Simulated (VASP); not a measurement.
## Local probes of BaTiO3

Aim: the field gradients that the nuclei of BaTiO3 feel, by functional. The cell has space group P4mm. The start is a cell from a database of measured crystal structures.

Program: VASP 6.6.1. Level of theory: LDA, no spin polarisation; plane waves and PAW (Ba_sv_GW, Ti_sv, O), in the first sound run; inputs show where later runs differ. Results are calculated unless marked as measured.

The database entry behind the starting cell differs from later determinations by our own check (c/a about 0.6 % short), so it need not match the best structure at ambient conditions.

## 1. The structure

It takes space group P4mm (No. 99, tetragonal). Conventional cell: a = 4.000 Å, b = 4.000 Å, c = 4.018 Å, α = 90.00°, β = 90.00°, γ = 90.00°. Ba has 12 O at 2.79 to 2.88 Å nearest. Nearest to Ti lie 6 O at 1.89 to 2.13 Å. O has 2 Ti at 2.00 Å and 4 Ba at 2.79 to 2.88 Å nearest. Nearest to O lie 2 Ti at 1.89 to 2.13 Å and 4 Ba at 2.83 Å. Farther neighbours and most contacts between anions are not listed.

## 2. Relaxation

The atoms are relaxed first inside the given cell, which is kept (ISIF = 2), since values at the nuclei depend on the positions.

Input file INCAR:

```
SYSTEM = BaTiO3
PREC = Accurate
ENCUT = 520
EDIFF = 1E-06
NELM = 100
ISMEAR = 0
SIGMA = 0.05
LREAL = .FALSE.
ALGO = Normal
GGA = CA
NBANDS = 26
LASPH = .TRUE.
LWAVE = .FALSE.
LCHARG = .FALSE.
KPAR = 2
IBRION = 2
NSW = 60
ISIF = 2
EDIFFG = -0.01
```

Input file POSCAR:

```
BaTiO3
1.0
    3.9998000000      0.0000000000      0.0000000000
    0.0000000000      3.9998000000      0.0000000000
    0.0000000000      0.0000000000      4.0180000000
Ba Ti O
1 1 3
Direct
    0.0000000000      0.0000000000      0.0000000000
    0.5000000000      0.5000000000      0.4900000000
    0.0000000000      0.5000000000      0.5170000000
    0.5000000000      0.0000000000      0.5170000000
    0.5000000000      0.5000000000      0.0190000000
```

Input file KPOINTS:

```
Automatic mesh
0
Gamma
5 5 5
0 0 0
```

Potentials, in the order of the species: Ba_sv_GW, Ti_sv and O (PBE family, release 64).

Command:

```bash
mpirun -np 2 vasp_std
```

The log of the run:

```text
[banner, memory and clock lines left out]
running    2 mpi-ranks, on    1 nodes
 distrk:  each k-point on    1 cores,    2 groups
 distr:  one band on    1 cores,    1 groups

 POSCAR found type information on POSCAR BaTiO
 POSCAR found :  3 types and       5 ions
|                                                                             |
|               ----> ADVICE to this user running VASP <----                  |
|                                                                             |
|     You enforced a specific xc type in the INCAR file but a different       |
|     [... a line on the potential file left out ...]
|     I HOPE YOU KNOW WHAT YOU ARE DOING!                                     |
|                                                                             |

 LDA part: xc-table for (Slater(with rela. corr.)+CA(PZ))
 , standard interpolation
 POSCAR, INCAR and KPOINTS ok, starting setup
 FFT: planning ... GRIDC
 FFT: planning ... GRID_SOFT
 FFT: planning ... GRID
 WAVECAR not read
 entering main loop
       N       E                     dE             d eps       ncg     rms          rms(c)
DAV:   1     0.563154367193E+03    0.56315E+03   -0.19011E+04   936   0.175E+03
DAV:   2     0.564890782812E+02   -0.50667E+03   -0.49729E+03  1032   0.573E+02
DAV:   3    -0.506127179227E+02   -0.10710E+03   -0.10101E+03  1686   0.228E+02
DAV:   4    -0.560961397919E+02   -0.54834E+01   -0.54713E+01  1488   0.581E+01
DAV:   5    -0.564707507239E+02   -0.37461E+00   -0.37442E+00  1600   0.106E+01    0.228E+01
DAV:   6    -0.461319978817E+02    0.10339E+02   -0.65604E+01  1260   0.716E+01    0.919E+00
DAV:   7    -0.460559587131E+02    0.76039E-01   -0.14451E+01  1408   0.341E+01    0.719E+00
DAV:   8    -0.458950228377E+02    0.16094E+00   -0.67345E-01  1314   0.769E+00    0.455E+00
DAV:   9    -0.458268536409E+02    0.68169E-01   -0.52349E-01  1440   0.658E+00    0.150E+00
DAV:  10    -0.458179438123E+02    0.89098E-02   -0.17478E-01  1404   0.382E+00    0.631E-01
DAV:  11    -0.458131378732E+02    0.48059E-02   -0.37644E-02  1258   0.135E+00    0.419E-01
DAV:  12    -0.458119000607E+02    0.12378E-02   -0.10650E-02  1150   0.112E+00    0.932E-02
DAV:  13    -0.458117530597E+02    0.14700E-03   -0.88003E-04  1426   0.339E-01    0.429E-02
DAV:  14    -0.458117860716E+02   -0.33012E-04   -0.14587E-04  1350   0.105E-01    0.466E-02
DAV:  15    -0.458117446811E+02    0.41391E-04   -0.21286E-04  1138   0.161E-01    0.139E-02
DAV:  16    -0.458117433103E+02    0.13707E-05   -0.21539E-05  1428   0.544E-02    0.501E-03
DAV:  17    -0.458117436204E+02   -0.31010E-06   -0.17757E-06   908   0.116E-02
   1 F= -.45811744E+02 E0= -.45811744E+02  d E =-.458117E+02
 curvature:   0.00 expect dE= 0.000E+00 dE for cont linesearch  0.000E+00
 trial: gam= 0.00000 g(F)=  0.847E-02 g(S)=  0.000E+00 ort = 0.000E+00 (trialstep = 0.100E+01)
 search vector abs. value=  0.847E-02
 bond charge predicted
       N       E                     dE             d eps       ncg     rms          rms(c)
DAV:   1    -0.458120579373E+02   -0.31463E-03   -0.22563E+00   962   0.130E+01    0.274E-01
DAV:   2    -0.458181163036E+02   -0.60584E-02   -0.70735E-02  1102   0.226E+00    0.284E-01
DAV:   3    -0.458183059651E+02   -0.18966E-03   -0.74373E-03  1472   0.707E-01    0.147E-01
DAV:   4    -0.458180924628E+02    0.21350E-03   -0.12036E-03  1282   0.295E-01    0.728E-02
DAV:   5    -0.458180835918E+02    0.88710E-05   -0.25307E-04  1292   0.135E-01    0.228E-02
DAV:   6    -0.458180758749E+02    0.77169E-05   -0.58635E-05  1156   0.627E-02    0.125E-02
DAV:   7    -0.458180759921E+02   -0.11723E-06   -0.99033E-06  1338   0.284E-02
   2 F= -.45818076E+02 E0= -.45818076E+02  d E =-.633237E-02
[...]
3 F= -.45819531E+02 E0= -.45819531E+02  d E =-.778745E-02
[...]
4 F= -.45819823E+02 E0= -.45819823E+02  d E =-.291570E-03
[...]
5 F= -.45819888E+02 E0= -.45819888E+02  d E =-.356530E-03
[...]
6 F= -.45819955E+02 E0= -.45819955E+02  d E =-.670729E-04
[...]
7 F= -.45819969E+02 E0= -.45819969E+02  d E =-.816451E-04
 curvature:  -1.37 expect dE=-0.212E-04 dE for cont linesearch -0.453E-07
 trial: gam= 0.24027 g(F)=  0.155E-04 g(S)=  0.000E+00 ort =-0.163E-05 (trialstep = 0.153E+01)
 search vector abs. value=  0.193E-04
 bond charge predicted
       N       E                     dE             d eps       ncg     rms          rms(c)
DAV:   1    -0.458199633990E+02    0.60092E-05   -0.89948E-03   958   0.582E-01    0.145E-02
DAV:   2    -0.458199835637E+02   -0.20165E-04   -0.23716E-04  1492   0.187E-01    0.124E-02
DAV:   3    -0.458199828448E+02    0.71894E-06   -0.48932E-06  1060   0.186E-02
   8 F= -.45819983E+02 E0= -.45819983E+02  d E =-.136027E-04
 trial-energy change:   -0.000014  1 .order   -0.000013   -0.000023   -0.000004
 step:   1.8299(harm=  1.8299)  dis= 0.00116  next Energy=   -45.819983 (dE=-0.138E-04)
 reached required accuracy - stopping structural energy minimisation
```

Run time: 59 s. Hardware: 2 MPI ranks of Intel Xeon Platinum 8375C at 2.90GHz (Ice Lake), shared host; peak memory 0.35 GiB; 1.9 min of CPU time.

Lines that name or quote the potential files are left out of all logs, and their timing lines are given in words.

Parts of OUTCAR (step 2):

```text
ion  position               nearest neighbor table
   1  0.000  0.000  0.000-
   2  0.500  0.500  0.490-   5 1.89   4 2.00   3 2.00   4 2.00   3 2.00   5 2.13
   3  0.000  0.500  0.517-   2 2.00   2 2.00
   4  0.500  0.000  0.517-   2 2.00   2 2.00
   5  0.500  0.500  0.019-   2 1.89   2 2.13

  LATTYP: Found a simple tetragonal cell.
 ALAT       =     3.9998000000
 C/A-ratio  =     1.0045502275

 Subroutine GETGRP returns: Found  8 space group operations
 (whereof  8 operations were pure point group operations)

The static configuration has the point symmetry C_4v.

 Found     18 irreducible k-points:

   k-points           NKPTS =     18   k-points in BZ     NKDIM =     18   number of bands    NBANDS=     26

   dimension x,y,z NGX =    30 NGY =   30 NGZ =   30
   dimension x,y,z NGXF=    60 NGYF=   60 NGZF=   60

   ENCUT  =  520.0 eV  38.22 Ry    6.18 a.u.   7.44  7.44  7.47*2*pi/ulx,y,z

   NELECT =      40.0000    total number of electrons

 k-points in reciprocal lattice and weights: Automatic mesh
   0.00000000  0.00000000  0.00000000       0.008
   0.20000000  0.00000000  0.00000000       0.032
   0.40000000  0.00000000  0.00000000       0.032
   0.20000000  0.20000000  0.00000000       0.032
   0.40000000  0.20000000  0.00000000       0.064
   0.40000000  0.40000000  0.00000000       0.032
   0.00000000  0.00000000  0.20000000       0.016
   0.20000000  0.00000000  0.20000000       0.064
   0.40000000  0.00000000  0.20000000       0.064
[...]
0.40000000  0.20000000  0.40000000       0.128
   0.40000000  0.40000000  0.40000000       0.064

 average (electrostatic) potential at core
       1 -77.7026       2 -74.8875       3 -67.9570       4 -67.9570       5 -68.1871

 E-fermi :   5.3256

 k-point     1 :       0.0000    0.0000    0.0000
  band No.  band energies     occupation
    ...
     16       3.6878      2.00000
     17       3.8989      2.00000
     18       4.7177      2.00000
     19       4.7622      2.00000
     20       4.7622      2.00000
     21       6.8339      0.00000
     22       7.1860      0.00000
     23       7.1860      0.00000
     24       9.1625      0.00000
     25       9.3535      0.00000
    ...

 k-point     2 :       0.2000    0.0000    0.0000
  band No.  band energies     occupation
    ...
     16       3.4358      2.00000
     17       3.6582      2.00000
     18       4.0714      2.00000
     19       4.4397      2.00000
     20       4.5845      2.00000
     21       7.2082      0.00000
     22       7.5406      0.00000
     23       7.6124      0.00000
     24       9.2995      0.00000
     25      10.0748      0.00000
    ...

 k-point     3 :       0.4000    0.0000    0.0000
  band No.  band energies     occupation
    ...
     16       3.2253      2.00000
     17       3.2598      2.00000
     18       3.4672      2.00000
     19       4.0826      2.00000
     20       4.2332      2.00000
     21       7.2696      0.00000
     22       8.4398      0.00000
     23       8.4875      0.00000
     24       9.2865      0.00000
     25      10.8877      0.00000
    ...

  Total       -3.2167569     -3.2167569     -2.0415212      0.0000000     -0.0000000      0.0000000
  in kB      -80.1756229    -80.1756229    -50.8836192      0.0000000     -0.0000000      0.0000000
  external PRESSURE =     -70.4116217 kB  Pullay stress =       0.0000000 kB

  energy-cutoff  :      520.00
  volume of cell :       64.28
      direct lattice vectors                 reciprocal lattice vectors
     3.999800000  0.000000000  0.000000000     0.250012501  0.000000000  0.000000000
     0.000000000  3.999800000  0.000000000     0.000000000  0.250012501  0.000000000
     0.000000000  0.000000000  4.018000000     0.000000000  0.000000000  0.248880040

 POSITION                                       TOTAL-FORCE (eV/Angst)
 -----------------------------------------------------------------------------------
      3.99980      0.00000      4.01205        -0.000000     -0.000000      0.000783
      1.99990      1.99990      1.94973         0.000000      0.000000     -0.003377
      0.00000      1.99990      2.07463         0.000000     -0.000000     -0.001308
      1.99990      0.00000      2.07463         0.000000     -0.000000     -0.001308
      1.99990      1.99990      0.10674         0.000000      0.000000      0.005210
 -----------------------------------------------------------------------------------
    total drift:                                0.000000      0.000000      0.001532

  FREE ENERGIE OF THE ION-ELECTRON SYSTEM (eV)
  ---------------------------------------------------
  free  energy   TOTEN  =       -45.8199828448 eV

  energy  without entropy=      -45.8199828448  energy(sigma->0) =      -45.81998284

 reached required accuracy - stopping structural energy minimisation

[... 3 further parts left out ...]
```

CONTCAR:

```
BaTiO3
   1.00000000000000
     3.9998000000000000    0.0000000000000000    0.0000000000000000
     0.0000000000000000    3.9998000000000000    0.0000000000000000
     0.0000000000000000    0.0000000000000000    4.0179999999999998
  Ba              Ti              O
     1     1     3
Direct
     1.0000000000000000    0.0000000000000000    0.9985186609271900
     0.5000000000000000    0.5000000000000000    0.4852497549015216
     0.0000000000000000    0.5000000000000000    0.5163333183218120
     0.5000000000000000    0.0000000000000000    0.5163333183218120
     0.5000000000000000    0.5000000000000000    0.0265649475276708
```

The PAW data sets were made with PBE, though LDA sets exist; this is a small mismatch. The run keeps the 8 symmetry operations of its start, so it cannot find a distortion of lower symmetry.

The steps of the relaxation:

```tsv
step	energy less that of the first step (eV)	largest force (eV/Å)
1	0.0000	0.3586
2	-0.0063	0.1637
3	-0.0078	0.0611
4	-0.0081	0.0233
5	-0.0081	0.0285
6	-0.0082	0.0176
7	-0.0082	0.0153
8	-0.0082	0.0052
```

The atoms that moved most (Å):

```tsv
atom	dx	dy	dz	length
O5	0.000	0.000	0.030	0.030
Ti2	0.000	0.000	-0.019	0.019
Ba1	0.000	0.000	-0.006	0.006
```

Final coordinates:

```xyz
5
Lattice="3.9998 0.0000 0.0000 0.0000 3.9998 0.0000 0.0000 0.0000 4.0180" Properties=species:S:1:pos:R:3 pbc="T T T"
Ba    0.0000    0.0000   -0.0060
Ti    1.9999    1.9999    1.9497
O     0.0000    1.9999    2.0746
O     1.9999    0.0000    2.0746
O     1.9999    1.9999    0.1067
```

This step gave:

```
free energy (TOTEN) : -45.82 eV
Fermi energy        : 5.326 eV
pressure            : -7.041 GPa
```

At LDA, with these data sets, the largest force is down to 0.0052 eV/Å.

[end of part 1 of 3]

[Lines on the potential files, build, host, timing and source positions are cut from VASP's logs without a mark.]

[Logs are printed without paths, hosts, clocks, repeated set-up lines and the standing remarks that a program may print on its own settings, such as how far it seeks lower states.]

[Hosts, paths, dates, database ids (printed as entryN), source tags and the programs' standing remarks are cut or masked in the printed files.]
